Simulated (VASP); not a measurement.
All values below come from PBEsol GGA, VASP's PBE PAW potentials (set 64) (plane waves; VASP 6.6.1). For the first row: Run with 400 eV cut-off, 12×12×11 Γ-centred mesh, tetrahedra with Blöchl corrections, potentials Sn_d Ge_d.

```csv
system,energy (eV/atom)
"SnGe (relaxed from the WC structure, space group P-6m2)",-4.4151
Sn (beta),-4.2599
Ge (diamond),-4.9367
```

The references are the elements' solids at the same level; no temperature or zero-point terms are added.

What is the formation energy per atom of SnGe in this hypothetical WC-type structure?

The references average (1×(-4.2599) + 1×(-4.9367))/2 = -4.5983 eV, so the formation energy is -4.4151 − (-4.5983) = 0.183 eV/atom.
